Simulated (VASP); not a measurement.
Level of theory: PBEsol GGA, VASP's PBE PAW potentials (set 64) (plane waves; VASP).

VASP ran on this input.

File KPOINTS:
```
k-points along high-symmetry lines
15
Line-mode
Reciprocal
  0.000000   0.000000   0.000000 ! GAMMA
  0.000000   0.500000   0.000000 ! X

  0.000000   0.500000   0.000000 ! X
  0.500000   0.500000   0.000000 ! M

  0.500000   0.500000   0.000000 ! M
  0.000000   0.000000   0.000000 ! GAMMA

  0.000000   0.000000   0.000000 ! GAMMA
  0.500000   0.500000   0.500000 ! R

  0.500000   0.500000   0.500000 ! R
  0.000000   0.500000   0.000000 ! X

  0.500000   0.500000   0.500000 ! R
  0.500000   0.500000   0.000000 ! M
```

### INCAR
```
! general
SYSTEM   =  In
PREC     =  Accurate
ENCUT    =  400   ! plane-wave cut-off (eV)
LREAL    =  F   ! projection in real space or not
LASPH    =  T   ! aspherical one-centre terms
ICHARG   =  11   ! fixed density

! electronic loop
EDIFF    =  1E-7
NELM     =  100   ! most electronic steps
ALGO     =  Normal   ! blocked Davidson
LMAXMIX  =  4   ! l cut-off of mixed one-centre charges

! smearing
ISMEAR   =  0   ! Gaussian
SIGMA    =  0.05   ! width (eV)

! functional
GGA      =  PS   ! PBEsol

! output
LWAVE    =  F
LCHARG   =  F
LORBIT   =  11
```

File POSCAR:
```
In
1.0
  3.0157502075   0.0000000000   0.0000000000
  0.0000000000   3.0157502075   0.0000000000
  0.0000000000   0.0000000000   3.0157502075
In
1
Cart
  0.0000000000   0.0000000000   0.0000000000
```

POTCAR, in this order: In_d (PBE.64 set). Program: vasp_std. Read from the step before: CHGCAR.

What VASP printed:

**OSZICAR**
```
       N       E                     dE             d eps       ncg     rms          rms(c)
DAV:   1     0.669546277530E+02    0.66955E+02   -0.57257E+03  1808   0.134E+03
DAV:   2     0.366770226664E+00   -0.66588E+02   -0.65485E+02  1810   0.265E+02
DAV:   3    -0.218290463146E+01   -0.25497E+01   -0.25431E+01  2232   0.636E+01
DAV:   4    -0.223802508152E+01   -0.55120E-01   -0.55093E-01  2458   0.882E+00
DAV:   5    -0.223973380428E+01   -0.17087E-02   -0.17085E-02  2284   0.122E+00
DAV:   6    -0.223984567140E+01   -0.11187E-03   -0.11187E-03  2552   0.242E-01
DAV:   7    -0.223984650293E+01   -0.83153E-06   -0.83193E-06  2320   0.232E-02
DAV:   8    -0.223984652205E+01   -0.19117E-07   -0.18303E-07  1954   0.352E-03
   1 F= -.22398465E+01 E0= -.22393757E+01  d E =-.941610E-03
```

OUTCAR:
```
 val. band max:        6.9106565458   @ k =   0.3571   0.3571   0.0000

 cond. band min:       7.0523445594   @ k =   0.4286   0.5000   0.0000



 k-point     1 :       0.0000    0.0000    0.0000
  band No.  band energies     occupation
      1      -8.2996      2.00000
      2      -8.2996      2.00000
      3      -7.5088      2.00000
      4      -7.5088      2.00000
      5      -7.5088      2.00000
      6      -2.6216      2.00000
      7      14.1032      0.00000
      8      14.1032      0.00000
      9      14.1032      0.00000
     10      17.3821      0.00000

 k-point     2 :       0.0000    0.0357    0.0000
  band No.  band energies     occupation
      1      -8.2989      2.00000
      2      -8.2926      2.00000
      3      -7.5115      2.00000
      4      -7.5115      2.00000
      5      -7.5085      2.00000
      6      -2.5995      2.00000
      7      13.7485      0.00000
      8      14.1293      0.00000
      9      14.1293      0.00000
     10      17.3963      0.00000

 k-point     3 :       0.0000    0.0714    0.0000
  band No.  band energies     occupation
      1      -8.2970      2.00000
      2      -8.2722      2.00000
      3      -7.5198      2.00000
      4      -7.5198      2.00000
      5      -7.5078      2.00000
      6      -2.5328      2.00000
      7      12.9472      0.00000
      8      14.2071      0.00000
      9      14.2071      0.00000
     10      17.4321      0.00000

 k-point     4 :       0.0000    0.1071    0.0000
  band No.  band energies     occupation
      1      -8.2939      2.00000
      2      -8.2395      2.00000
      3      -7.5330      2.00000
      4      -7.5330      2.00000
      5      -7.5067      2.00000
      6      -2.4213      2.00000
      7      11.9900      0.00000
      8      14.3357      0.00000
      9      14.3357      0.00000
     10      17.4946      0.00000

 k-point     5 :       0.0000    0.1429    0.0000
  band No.  band energies     occupation
...
```

The density is held fixed in this step, so its total energy and stress have no physical meaning. This cell is a metal: bands cross the Fermi level, and the printed band maximum and minimum are only levels next to it at the sampled k-points, not the edges of a gap. Unless said otherwise, spin-orbit coupling is left out, though it shifts the bands of the heavy elements here.

The structure was generated: In was put into the simple-cubic type (Pm-3m), which need not be its known phase. It was relaxed first, which changed the volume by -7 %.
